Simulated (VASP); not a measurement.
# KLaSe2 (C2/m) in VASP: settings compared

Aim: see how the results for KLaSe2 move with the level of theory and the settings. Levels: PBE, r2SCAN. Tasks: single point.

All numbers are computed with VASP 6.6.1; they aren't measurements. Logs are shortened: lines on timing, memory, paths and dates and some standing lists are left out, and cuts for length are marked.

## Step 1: The cell of the first run

The structure is monoclinic, space group C2/m (No. 12). The conventional cell has a = 7.688 Å, b = 4.197 Å, c = 8.025 Å, α = 90.00°, β = 108.62°, γ = 90.00°. Around K (site symmetry 2/m) lie 6 Se at 3.25 to 3.36 Å. La (site symmetry 2/m) is surrounded by 6 Se at 2.98 to 3.03 Å. Se (site symmetry m) has 3 La at 2.98 to 3.03 Å and 3 K at 3.25 to 3.36 Å as nearest neighbours.

The cell was built by a generator and needn't be a form met in nature.

## Step 2: Single point, PBE (uniaxial_x strain -5.5%)

Contents of INCAR:

```
SYSTEM = KLaSe2
PREC = Accurate
ENCUT = 520
EDIFF = 1E-6
ISMEAR = -1
SIGMA = 0.02
LREAL = .FALSE.
LASPH = .TRUE.
NELM = 100
ALGO = Normal
ISIF = 2
LWAVE = .FALSE.
LCHARG = .FALSE.
GGA = PE
NBANDS = 24
```

Contents of KPOINTS:

```
Automatic mesh
0
G
  6 6 6
  0 0 0
```

Contents of POSCAR:

```
KLaSe2
1.0
    2.0982820602      1.2814086231      7.6052941643
   -2.0982820602      1.2814086231      7.6052941643
    0.0000000000     -2.5628172462      7.6052941643
K La Se
1 1 2
Direct
    1.0000000000      0.0000000000      0.0000000000
    0.5000000000      0.5000000000      0.5000000000
    0.2432275371      0.2432275371      0.2324936153
    0.7567724629      0.7567724629      0.7675063847
```

Potentials or basis: VASP PAW PBE potentials, release 64 (K_sv, La, Se).

Run with:

```sh
$ cat potpaw_PBE.64/K_sv/POTCAR potpaw_PBE.64/La/POTCAR potpaw_PBE.64/Se/POTCAR > POTCAR
$ mpirun -np 1 vasp_std > vasp.out
```

OUTCAR:

```text
SYSTEM = KLaSe2
   PREC = Accurate
   ENCUT = 520
   EDIFF = 1E-6
   ISMEAR = -1
   LREAL = .FALSE.
   LASPH = .TRUE.
   NELM = 100
   ISIF = 2
   GGA = PE

 ion  position               nearest neighbor table
   1  0.000  0.000  0.000-   4 3.25   4 3.25   3 3.25   3 3.25
   2  0.500  0.500  0.500-   3 2.98   3 2.98   4 2.98   4 2.98   3 3.03   4 3.03
   3  0.243  0.243  0.232-   2 2.98   2 2.98   2 3.03   1 3.25   1 3.25
   4  0.757  0.757  0.768-   2 2.98   2 2.98   2 3.03   1 3.25   1 3.25

  LATTYP: Found a base centered monoclinic cell.
 ALAT       =     7.6884517386
 B/A-ratio  =     0.5458269445
 C/A-ratio  =     1.0438372872
 COS(beta)  =    -0.3193345720

  Lattice vectors:

 A1 = (   2.0982820602,   3.8442258693,   0.0000000000)
 A2 = (  -2.0982820602,   3.8442258693,   0.0000000000)
 A3 = (   0.0000000000,  -2.5628172462,   7.6052941643)

Analysis of symmetry for initial positions (statically):
=====================================================================
 Subroutine PRICEL returns:
 Original cell was already a primitive cell.

 Routine SETGRP: Setting up the symmetry group for a
 base centered monoclinic supercell.

 Subroutine GETGRP returns: Found  4 space group operations
 (whereof  4 operations were pure point group operations)
 out of a pool of  4 trial point group operations.

The static configuration has the point symmetry C_2h.

Analysis of symmetry for dynamics (positions and initial velocities):
=====================================================================
 Subroutine PRICEL returns:
 Original cell was already a primitive cell.

 Routine SETGRP: Setting up the symmetry group for a
 base centered monoclinic supercell.

 Subroutine GETGRP returns: Found  4 space group operations
 (whereof  4 operations were pure point group operations)
 out of a pool of  4 trial point group operations.

The dynamic configuration has the point symmetry C_2h.

 Subroutine INISYM returns: Found  4 space group operations
 (whereof  4 operations are pure point group operations),
 and found     1 'primitive' translations

----------------------------------------------------------------------------------------

                                     Primitive cell

  volume of cell :     122.6927

  direct lattice vectors                    reciprocal lattice vectors
     2.098282060  1.281408623  7.605294164     0.238290175  0.130065198  0.043829118
    -2.098282060  1.281408623  7.605294164    -0.238290175  0.130065198  0.043829118
     0.000000000 -2.562817246  7.605294164     0.000000000 -0.260130397  0.043829118

  length of vectors
     7.992827722  7.992827722  8.025492606     0.274991191  0.274991191  0.263796920

  position of ions in fractional coordinates (direct lattice)
     0.000000000  0.000000000  0.000000000
     0.500000000  0.500000000  0.500000000
     0.243227537  0.243227537  0.232493615
     0.756772463  0.756772463  0.767506385

  ion indices of the primitive-cell ions
   primitive index   ion index
                 1           1
                 2           2
                 3           3
                 4           4

----------------------------------------------------------------------------------------

 KPOINTS: Automatic mesh

Automatic generation of k-mesh.
 Grid dimensions read from file:
 generate k-points for:    6    6    6

 Generating k-lattice:

  Cartesian coordinates                     Fractional coordinates (reciprocal lattice)
     0.039715029  0.021677533  0.007304853     0.166666667  0.000000000  0.000000000
    -0.039715029  0.021677533  0.007304853     0.000000000  0.166666667  0.000000000
     0.000000000 -0.043355066  0.007304853     0.000000000  0.000000000  0.166666667

  Length of vectors
     0.045831865  0.045831865  0.043966153

  Shift w.r.t. Gamma in fractional coordinates (k-lattice)
     0.000000000  0.000000000  0.000000000

 Subroutine IBZKPT returns following result:
 ===========================================

 Found     68 irreducible k-points:

 Following reciprocal coordinates:
            Coordinates               Weight
  0.000000  0.000000  0.000000      1.000000
  0.166667 -0.000000 -0.000000      4.000000
  0.333333 -0.000000  0.000000      4.000000
  0.500000 -0.000000  0.000000      2.000000
  0.166667  0.166667 -0.000000      2.000000
  0.333333  0.166667  0.000000      4.000000
[... 16 lines left out ...]
 -0.333333  0.166667  0.166667      4.000000
 -0.166667  0.166667  0.166667      4.000000
 [... further k-points ...]
   k-points           NKPTS =     68   k-points in BZ     NKDIM =     68   number of bands    NBANDS=     24
   number of dos      NEDOS =    301   number of ions     NIONS =      4
   total plane-waves  NPLWV = 216000
   dimension x,y,z NGX =    60 NGY =   60 NGZ =   60
   dimension x,y,z NGXF=   120 NGYF=  120 NGZF=  120
   ions per type =               1   1   2
   NGX,Y,Z   is equivalent  to a cutoff of  12.48, 12.48, 12.43 a.u.
   NGXF,Y,Z  is equivalent  to a cutoff of  24.96, 24.96, 24.86 a.u.
 SYSTEM =  KLaSe2
   PREC   = accura    normal or accurate (medium, high low for compatibility)
   ISTART =      0    job   : 0-new  1-cont  2-samecut
   ICHARG =      2    charge: 1-file 2-atom 10-const
   ISPIN  =      1    spin polarized calculation?
   LNONCOLLINEAR =      F non collinear calculations
   LSORBIT =      F    spin-orbit coupling
   LASPH  =      T    aspherical Exc in radial PAW
   ENCUT  =  520.0 eV  38.22 Ry    6.18 a.u.  14.86 14.86 14.92*2*pi/ulx,y,z
   NELM   =    100;   NELMIN=  2; NELMDL= -5     # of ELM steps
   EDIFF  = 0.1E-05   stopping-criterion for ELM
   LREAL  =      F    real-space projection
   EDIFFG = 0.1E-04   stopping-criterion for IOM
   NSW    =      0    number of steps for IOM
   IBRION =     -1    ionic relax: 0-MD 1-quasi-New 2-CG
   NFREE  =      0    steps in history (QN), initial steepest desc. (CG)
   ISIF   =      2    stress and relaxation
   ISYM   =      2    0-nonsym 1-usesym 2-fastsym
   POTIM  = 0.5000    time-step for ionic-motion
   TEBEG  =    0.0;   TEEND  =   0.0 temperature during run
   PSTRESS=    0.0 pullay stress
   NELECT =      32.0000    total number of electrons
   NUPDOWN=      -1.0000    fix difference up-down
   EMIN   =  10.00;   EMAX   =-10.00  energy-range for DOS
   EFERMI =   0.00;   METHOD = LEGACY
   ISMEAR =    -1;   SIGMA  =   0.02  broadening in eV -4-tet -1-fermi 0-gaus
   EFERMI_NEDOS =   21; number of points for ismear=-14 and -15
   IALGO  =     38    algorithm
   IMIX   =      4    mixing-type and parameters
     AMIX     =   0.40;   BMIX     =  1.00
     AMIX_MAG =   1.60;   BMIX_MAG =  1.00
  volume/ion in A,a.u.               =      30.67       206.99
  Fermi-wavevector in a.u.,A,eV,Ry     =   1.045968  1.976594 14.885453  1.094050
  Thomas-Fermi vector in A             =   2.180787
   LORBIT       =      0    0 simple, 1 ext, 2 COOP (PROOUT), +10 PAW based schemes
   GGA     = PE    functional components
   LHFCALC =     F    Hartree Fock is set to
   AEXX    =    0.0000 exact exchange contribution
   IVDW    =     0    specifies the selected vdW correction
   LEPSILON=     F    determine dielectric tensor
   LRPA    =     F    only Hartree local field effects (RPA)
 non-spin polarized calculation
  energy-cutoff  :      520.00
  volume of cell :      122.69
 maximum number of plane-waves:      3320
   NGX = 29   NGY = 29   NGZ = 29

 number of electron      32.0000000 magnetization

 Free energy of the ion-electron system (eV)
  ---------------------------------------------------
  ext. energy  EPLUGINS =         0.00000000
  ---------------------------------------------------
  free energy    TOTEN  =       -20.14442623 eV

  energy without entropy =      -20.14442623  energy(sigma->0) =      -20.14442623

 E-fermi :   3.1113     XC(G=0):  -8.6868

 val. band max:        2.6199702252   @ k =   0.0000   0.0000   0.0000
 cond. band min:       4.5821777897   @ k =   0.5000   0.5000   0.0000
 fundamental gap:      1.9622075645
 Fermi energy:         3.1113173169

 k-point     1 :       0.0000    0.0000    0.0000
  band No.  band energies     occupation
      1     -28.8346      2.00000
      2     -26.3669      2.00000
      3     -12.8848      2.00000
      4     -12.4524      2.00000
      5     -12.4329      2.00000
      6      -9.9821      2.00000
[... 16 lines left out ...]
     23       6.2064      0.00000
     24       6.4135      0.00000

 k-point     2 :       0.1667   -0.0000   -0.0000
  band No.  band energies     occupation
      1     -28.8263      2.00000
      2     -26.3642      2.00000
      3     -12.8239      2.00000
      4     -12.6071      2.00000
      5     -12.4742      2.00000
      6      -9.9628      2.00000
[... 16 lines left out ...]
     23       6.2172      0.00000
     24       6.2577      0.00000

 k-point     3 :       0.3333   -0.0000    0.0000
  band No.  band energies     occupation
      1     -28.8097      2.00000
      2     -26.3588      2.00000
      3     -12.9156      2.00000
      4     -12.6851      2.00000
      5     -12.5245      2.00000
      6     -10.0375      2.00000
[... 16 lines left out ...]
     23       6.1650      0.00000
     24       6.2915      0.00000

 k-point     4 :       0.5000   -0.0000    0.0000
  band No.  band energies     occupation
      1     -28.8013      2.00000
      2     -26.3561      2.00000
      3     -13.0496      2.00000
      4     -12.6161      2.00000
      5     -12.5488      2.00000
      6     -10.0993      2.00000
[... 16 lines left out ...]
     23       6.1747      0.00000
     24       6.3125      0.00000

 k-point     5 :       0.1667    0.1667   -0.0000
  band No.  band energies     occupation
      1     -28.8283      2.00000
      2     -26.3649      2.00000
      3     -12.8352      2.00000
      4     -12.6022      2.00000
      5     -12.4517      2.00000
      6      -9.9823      2.00000
[... 16 lines left out ...]
     23       6.1876      0.00000
     24       6.2892      0.00000

 k-point     6 :       0.3333    0.1667    0.0000
  band No.  band energies     occupation
      1     -28.8169      2.00000
      2     -26.3613      2.00000
      3     -12.7868      2.00000
      4     -12.7415      2.00000
      5     -12.5344      2.00000
      6      -9.9737      2.00000
[... 16 lines left out ...]
     23       6.1287      0.00000
     24       6.4767      0.00000
[... 379 lines left out ...]
 k-point    21 :       0.3333    0.1667    0.1667
  band No.  band energies     occupation
      1     -28.8263      2.00000
      2     -26.3642      2.00000
      3     -12.8224      2.00000
      4     -12.6075      2.00000
      5     -12.4742      2.00000
      6      -9.9800      2.00000
[... 16 lines left out ...]
     23       6.2538      0.00000
     24       6.2691      0.00000

 k-point    22 :       0.5000    0.1667    0.1667
  band No.  band energies     occupation
      1     -28.8097      2.00000
      2     -26.3588      2.00000
      3     -12.9162      2.00000
      4     -12.6848      2.00000
      5     -12.5245      2.00000
      6     -10.0337      2.00000
[... 16 lines left out ...]
     23       6.1792      0.00000
     24       6.2980      0.00000

 k-point    23 :      -0.3333    0.1667    0.1667
  band No.  band energies     occupation
      1     -28.8013      2.00000
      2     -26.3561      2.00000
      3     -13.0502      2.00000
      4     -12.6164      2.00000
      5     -12.5489      2.00000
      6     -10.0914      2.00000
[... 16 lines left out ...]
     23       6.1873      0.00000
     24       6.3150      0.00000

 k-point    24 :      -0.1667    0.1667    0.1667
  band No.  band energies     occupation
      1     -28.8097      2.00000
      2     -26.3588      2.00000
      3     -12.9159      2.00000
      4     -12.6855      2.00000
      5     -12.5246      2.00000
      6     -10.0326      2.00000
[... 16 lines left out ...]
     23       6.1851      0.00000
     24       6.2879      0.00000

 [... further k-points ...]

------------------------ aborting loop because EDIFF is reached ----------------------------------------

  FORCE on cell =-STRESS in cart. coord.  units (eV):
  Direction    XX          YY          ZZ          XY          YZ          ZX
  --------------------------------------------------------------------------------------
  -------------------------------------------------------------------------------------
  Total        3.5367366      1.2315262      1.4093497      0.0000000      0.4287415      0.0000000
  in kB       46.1843167     16.0818304     18.4039300      0.0000000      5.5987016      0.0000000
  external PRESSURE =      26.8900257 kB  Pullay stress =       0.0000000 kB

 VOLUME and BASIS-vectors are now :
 -----------------------------------------------------------------------------
  energy-cutoff  :      520.00
  volume of cell :      122.69
      direct lattice vectors                 reciprocal lattice vectors
     2.098282060  1.281408623  7.605294164     0.238290175  0.130065198  0.043829118
    -2.098282060  1.281408623  7.605294164    -0.238290175  0.130065198  0.043829118
     0.000000000 -2.562817246  7.605294164     0.000000000 -0.260130397  0.043829118

 POSITION                                       TOTAL-FORCE (eV/Angst)
 -----------------------------------------------------------------------------------
      0.00000      0.00000      0.00000         0.000000      0.000000      0.000000
      0.00000      0.00000     11.40794         0.000000      0.000000      0.000000
      0.00000      0.02751      5.46782         0.000000      0.002894     -0.047609
      0.00000     -0.02751     17.34807         0.000000     -0.002894      0.047609
 -----------------------------------------------------------------------------------
    total drift:                               -0.000000     -0.000000     -0.000000

  FREE ENERGIE OF THE ION-ELECTRON SYSTEM (eV)
  ---------------------------------------------------
  free  energy   TOTEN  =       -20.1444262346 eV

  energy  without entropy=      -20.1444262346  energy(sigma->0) =      -20.14442623
```

Run time: 8.4 min. Hardware: 1 thread of AMD EPYC 9R45 (Zen 5), shared host; peak memory 0.64 GiB.

What came out:

```
Free energy            : -20.1444 eV
Pressure               : 2.7 GPa
Largest force          : 0.048 eV/Å
Band gap on the k mesh : 1.96 eV, indirect (least direct gap 2.24 eV)
```

Forces on the atoms (eV/Å):
```
K    0.000  0.000  0.000
La   0.000  0.000  0.000
Se   0.000  0.003 -0.048
Se   0.000 -0.003  0.048
```

Levels at points of the mesh, in eV from the valence-band top:
```tsv
k point	band 13	band 14	band 15	band 16	band 17	band 18	band 19	band 20
(0.00, 0.00, 0.00)	-1.31	-0.39	-0.19	0.00	2.98	3.18	3.39	3.41
(0.50, 0.00, 0.00)	-1.42	-1.35	-0.79	-0.55	2.48	3.21	3.25	3.34
(0.50, 0.50, 0.00)	-1.31	-1.18	-0.63	-0.28	1.96	3.18	3.29	3.36
(0.00, 0.00, 0.50)	-1.40	-1.12	-0.90	-0.35	2.40	3.19	3.29	3.33
(0.50, 0.00, 0.50)	-1.35	-1.25	-0.56	-0.46	2.02	3.20	3.25	3.39
(0.50, 0.50, 0.50)	-1.25	-1.25	-0.32	-0.13	3.10	3.10	3.38	3.40
```

Caveat: spin-orbit coupling is left out, which moves the levels of the heavy elements. A k mesh can miss the band edges.

(Part 1 of 2 ends here.)
